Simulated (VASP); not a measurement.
Method: PBE GGA, VASP's PBE PAW potentials (set 64) (plane waves; VASP).

VASP input:

KPOINTS:
```
Automatic
0
G
 1 1 1
0 0 0
```

### POSCAR
```
Zn35O36
1
    4.9323206951    -8.5430314022     0.0000000000
    4.9323206951     8.5430314022     0.0000000000
    0.0000000000     0.0000000000    10.5847754187
Zn O
35 36
Direct
  0.2223786208   0.1116115070   0.2509110393
  0.1108701022   0.2220384114   0.0005976521
  0.2223482065   0.1114997670   0.7507434080
  0.1133680819   0.2247890614   0.5004923406
  0.2248385754   0.4457278660   0.2511531056
  0.1109396486   0.5553754408   0.0005550374
  0.2239517492   0.4452351557   0.7480141232
  0.1135323410   0.5553027176   0.5005564880
  0.2224071680   0.7774334076   0.2508745641
  0.1110607658   0.8887009156   0.0015537829
  0.2224425657   0.7773901948   0.7507517443
  0.1110231964   0.8888452485   0.5011485956
  0.5545310834   0.1106527376   0.2513355480
  0.4445175140   0.2220954415   0.0006458127
  0.5557534080   0.1111795000   0.7506400556
  0.4444064971   0.2249400873   0.5005110113
  0.5541136610   0.4458040440   0.2511827664
  0.4443151790   0.5555077065   0.9933268362
  0.5546589187   0.4451727846   0.7481248128
  0.5541094156   0.7750502584   0.2510510886
  0.4446022414   0.8890056824   0.0004729635
  0.5544989290   0.7756759255   0.7478457288
  0.4444996903   0.8862691060   0.5005183731
  0.8892401308   0.1107328637   0.2512798906
  0.7776933052   0.2220824264   0.0018094896
  0.8885761420   0.1111283862   0.7506535011
  0.7776226520   0.2222435576   0.4983936370
  0.8892790982   0.4453451462   0.2513912390
  0.7777654386   0.5553810416   0.0005861624
  0.8886064280   0.4439987438   0.7505852386
  0.7748599536   0.5553792870   0.5004508107
  0.8882533519   0.7775237568   0.2509035644
  0.7776758065   0.8889505148   0.0004958162
  0.8882413987   0.7774605661   0.7507746995
  0.7749305626   0.8862844083   0.5004406329
  0.2218440106   0.1106372774   0.4413451022
  0.1108182687   0.2213002983   0.1895370054
  0.2219761887   0.1106047946   0.9402953105
  0.1103816333   0.2213293297   0.6903633139
  0.1994128730   0.4329947262   0.4327825389
  0.1108708599   0.5562043206   0.1895365047
  0.2189533937   0.4426616140   0.9409079208
  0.1104318859   0.5555003394   0.6904313706
  0.2219020194   0.7779166179   0.4412812007
  0.1110624721   0.8889088547   0.1914455097
  0.2219893481   0.7778130868   0.9402889458
  0.1110560275   0.8888070365   0.6909453459
  0.5541618468   0.1104512589   0.4412590833
  0.4435883652   0.2213433671   0.1895645157
  0.5560063886   0.1113375041   0.9402398610
  0.4441174585   0.2213659512   0.6903890829
  0.5667109496   0.4330906107   0.4327934042
  0.4443135594   0.5555648872   0.1855743745
  0.5570011550   0.4427464131   0.9410135001
  0.4442883801   0.5553221889   0.7137836532
  0.5667617772   0.8004251313   0.4327111172
  0.4436569217   0.8890387914   0.1894445973
  0.5570527678   0.7807664614   0.9408198889
  0.4442262206   0.8894029308   0.6903674697
  0.8893118855   0.1104635963   0.4412293966
  0.7776308865   0.2222407550   0.1920550819
  0.8886183839   0.1112706494   0.9402374327
  0.7776613139   0.2221284197   0.6891356168
  0.8894163416   0.4456997412   0.4413337223
  0.7785462995   0.5562739838   0.1895866870
  0.8885592351   0.4438466564   0.9402248356
  0.7783967246   0.5555713867   0.6904033445
  0.8892582940   0.7780068341   0.4413208709
  0.7785198029   0.8890651702   0.1894849959
  0.8892412674   0.7778904963   0.9403091677
  0.7783929666   0.8894018528   0.6903146708
```

**INCAR**
```
# general
SYSTEM     = Zn35O36
PREC       = Normal
ENCUT      = 400   # plane-wave cut-off (eV)
LREAL      = Auto
LASPH      = .True.
ISYM       = 0
NELECT     = 635.0

# electronic loop
EDIFF      = 1E-6
NELM       = 100   # most electronic steps
NELMIN     = 4
ALGO       = Fast   # Davidson, then RMM-DIIS
LMAXMIX    = 4

# smearing
ISMEAR     = 0   # Gaussian
SIGMA      = 0.05   # width (eV)

# functional
GGA        = PE   # PBE

# spin
ISPIN      = 2   # spin-polarised
MAGMOM     = 71*0.0141
NUPDOWN    = 1

# output
LWAVE      = .True.
LCHARG     = .False.
LORBIT     = 11   # lm-projected

# other
LHYPERFINE = .True.
```

POTCAR, in this order: Zn O (PBE.64 set). Program: vasp_gam. Read from the step before: WAVECAR.

What VASP printed:

OSZICAR:
```
       N       E                     dE             d eps       ncg     rms          rms(c)
DAV:   1    -0.314650073619E+03   -0.31465E+03   -0.33521E-05  1348   0.448E-02    0.253E-02
RMM:   2    -0.314650090147E+03   -0.16528E-04   -0.47371E-05  1723   0.111E-02    0.620E-02
RMM:   3    -0.314650066570E+03    0.23577E-04   -0.17429E-05  1530   0.791E-03    0.664E-03
RMM:   4    -0.314650067792E+03   -0.12220E-05   -0.39951E-06  1226   0.294E-03    0.211E-03
RMM:   5    -0.314650067951E+03   -0.15897E-06   -0.87855E-07  1054   0.169E-03
   1 F= -.31465007E+03 E0= -.31462773E+03  d E =-.446793E-01  mag=     1.0000
```

### OUTCAR
```
------------------------ aborting loop because EDIFF is reached ----------------------------------------
  FORCE on cell =-STRESS in cart. coord.  units (eV):
  Direction    XX          YY          ZZ          XY          YZ          ZX
  --------------------------------------------------------------------------------------
  Total      -31.2424476    -30.7656882    -33.0252126     -0.0129111     -0.0122802     -0.0077758
  in kB      -56.1152213    -55.2589037    -59.3172832     -0.0231900     -0.0220567     -0.0139662
  external PRESSURE =     -56.8971361 kB  Pullay stress =       0.0000000 kB
  volume of cell :      892.02
      direct lattice vectors                 reciprocal lattice vectors
     4.932320695 -8.543031402  0.000000000     0.101372159 -0.058527234  0.000000000
     4.932320695  8.543031402  0.000000000     0.101372159  0.058527234  0.000000000
     0.000000000  0.000000000 10.584775419     0.000000000  0.000000000  0.094475316
 POSITION                                       TOTAL-FORCE (eV/Angst)
 -----------------------------------------------------------------------------------
      1.64735     -0.94629      2.65584        -0.005338     -0.002648     -0.005399
      1.64201      0.94971      0.00633         0.001820     -0.008475     -0.002960
      1.64665     -0.94698      7.94645        -0.010827     -0.005653      0.014462
      1.66790      0.95187      5.29760         0.009459     -0.001427     -0.000824
      3.30745      1.88706      2.65840         0.011231     -0.006567      0.015676
      3.28648      3.79683      0.00587        -0.006283      0.001499     -0.000802
      3.30064      1.89043      7.91756        -0.011174     -0.002886     -0.001724
      3.29891      3.77406      5.29828         0.006055     -0.007095     -0.004344
      4.93153      4.74161      2.65545         0.003529      0.007398     -0.005960
      4.93115      6.64340      0.01645         0.005262      0.007463     -0.005710
      4.93150      4.74094      7.94654        -0.003640      0.021275      0.005927
      4.93167      6.64496      5.30455        -0.000234     -0.001462      0.019873
      3.28090     -3.79207      2.66033        -0.003364     -0.004132      0.011708
      3.28795     -1.90016      0.00684        -0.008833      0.005542     -0.002068
      3.28953     -3.79801      7.94536         0.012100     -0.006877     -0.002917
      3.30143     -1.87491      5.29780         0.003750      0.002069      0.000524
      4.93191     -0.92529      2.65871         0.000773      0.015318      0.008825
      4.93145      0.94992     10.51414        -0.005163     -0.003978     -0.026749
      4.93149     -0.93534      7.91873        -0.004103      0.009676     -0.005015
      6.55584      1.88750      2.65732        -0.008792     -0.005246      0.020562
      6.57778      3.79655      0.00501        -0.005062      0.004872      0.000112
      6.56085      1.88952      7.91578         0.007167      0.006520      0.002249
      6.56378      3.77405      5.29787        -0.001951     -0.001757     -0.003583
      4.93219     -6.65081      2.65974        -0.005294     -0.001921      0.011026
      4.93121     -4.74660      0.01915         0.009540      0.005549      0.007280
      4.93086     -6.64176      7.94550         0.004919      0.015702     -0.005025
      4.93166     -4.74462      5.27538        -0.000567     -0.003275      0.013918
      6.58279     -3.79254      2.66092        -0.000005     -0.000880      0.007377
      6.57551     -1.89984      0.00620        -0.000346     -0.001802      0.000901
      6.57284     -3.79830      7.94478        -0.012942     -0.008953      0.002755
      6.56117     -1.87503      5.29716        -0.000209      0.003725      0.004353
      8.21615     -0.94597      2.65576         0.009229     -0.004483     -0.007990
      8.22034      0.95062      0.00525         0.002112     -0.007296      0.001570
      8.21578     -0.94640      7.94678         0.017625     -0.015542      0.001919
      8.19364      0.95130      5.29705        -0.004343      0.003594     -0.002641
      1.63990     -0.95004      4.67154         0.004912      0.003331      0.005868
      1.63812      0.94385      2.00621         0.000006      0.001949      0.005918
      1.64040     -0.95145      9.95281        -0.005367     -0.003141     -0.011374
      1.63610      0.94783      7.30734         0.012959      0.010497     -0.014034
      3.11924      1.99550      4.58091        -0.008243      0.006475      0.009492
      3.29023      3.80450      2.00620        -0.002007      0.000835      0.003437
      3.26330      1.91115      9.95930         0.001310      0.001496      0.002490
      3.28459      3.80223      7.30806         0.006273     -0.006690     -0.016325
      4.93143      4.75005      4.67086        -0.001223     -0.009365      0.011541
      4.93218      6.64517      2.02641        -0.006417     -0.001591     -0.009380
      4.93135      4.74842      9.95275         0.004567      0.003801     -0.014451
      4.93165      6.64435      7.31350        -0.007934     -0.001428     -0.010520
      3.27808     -3.79063      4.67063        -0.000225     -0.000837      0.013994
      3.27966     -1.89865      2.00650         0.001575     -0.001644      0.006927
      3.29155     -3.79882      9.95223        -0.004541     -0.002871     -0.013877
      3.28238     -1.90297      7.30761         0.014433      0.005164     -0.014576
      4.93134     -1.14152      4.58102         0.000030     -0.009017      0.008712
      4.93172      0.95042      1.96426        -0.001991     -0.004408      0.006648
      4.93108     -0.97608      9.96042         0.005639      0.004177     -0.000603
      4.93040      0.94857      7.55524         0.002915     -0.010832      0.017487
      6.74340      1.99619      4.58015         0.008705     -0.000374      0.008665
      6.57328      3.80491      2.00523         0.000381      0.001292      0.005526
      6.59855      1.91119      9.95837         0.004655      0.001131     -0.001458
      6.57789      3.80316      7.30738        -0.003263     -0.018266     -0.011796
      4.93121     -6.65373      4.67031        -0.001918      0.003170      0.010869
      4.93169     -4.74472      2.03286         0.001183     -0.000649     -0.020455
      4.93177     -6.64091      9.95220        -0.004693      0.000109     -0.012429
      4.93128     -4.74593      7.29435        -0.002512     -0.000128     -0.002121
      6.58522     -3.79068      4.67142        -0.001351     -0.001438      0.009819
      6.58376     -1.89888      2.00673         0.001070     -0.001931      0.002755
      6.57185     -3.79919      9.95207         0.002467      0.000328     -0.010911
      6.57956     -1.90360      7.30776        -0.004754      0.014411     -0.018041
      8.22349     -0.95042      4.67128        -0.010903      0.004593      0.007772
      8.22506      0.94439      2.00566         0.003457     -0.001100      0.004901
      8.22283     -0.95127      9.95296         0.001303      0.001489     -0.014464
      8.22610      0.94835      7.30683        -0.016600      0.003613     -0.013312
 -----------------------------------------------------------------------------------
    total drift:                                0.013924      0.000198      0.129885
  FREE ENERGIE OF THE ION-ELECTRON SYSTEM (eV)
  ---------------------------------------------------
  free  energy   TOTEN  =      -314.6500679512 eV

  energy  without entropy=     -314.6053886278  energy(sigma->0) =     -314.62772829

 total charge

# of ion       s       p       d       tot
------------------------------------------
    1        0.440   0.454   9.882  10.777
    2        0.442   0.459   9.884  10.785
    3        0.440   0.455   9.883  10.777
    4        0.449   0.473   9.874  10.796
    5        0.444   0.463   9.873  10.781
    6        0.442   0.459   9.884  10.785
    7        0.446   0.467   9.878  10.791
    8        0.449   0.473   9.874  10.796
    9        0.440   0.454   9.882  10.776
   10        0.439   0.452   9.884  10.775
   11        0.440   0.454   9.883  10.777
   12        0.441   0.457   9.882  10.780
   13        0.438   0.451   9.880  10.769
...
```
(Selected blocks of OUTCAR.)

At this cut-off the stress carries a Pulay error, which pulls relaxed volumes low. The cell is charged, with a uniform compensating background.  The supercell is sampled at Γ alone, which is coarse: total energies, pressure and levels can be off, energies of defects by several tenths of an eV.

The cell is a supercell with a defect, built from ZnO (wurtzite): vac_Zn, charge +1. The vacancy holds three holes in this charge state, and NUPDOWN = 1 fixes the total moment at 1 μB. The high-spin state with all three holes parallel (3 μB) isn't tested here and may well lie lower, so the energy shown needn't be that of the ground state.
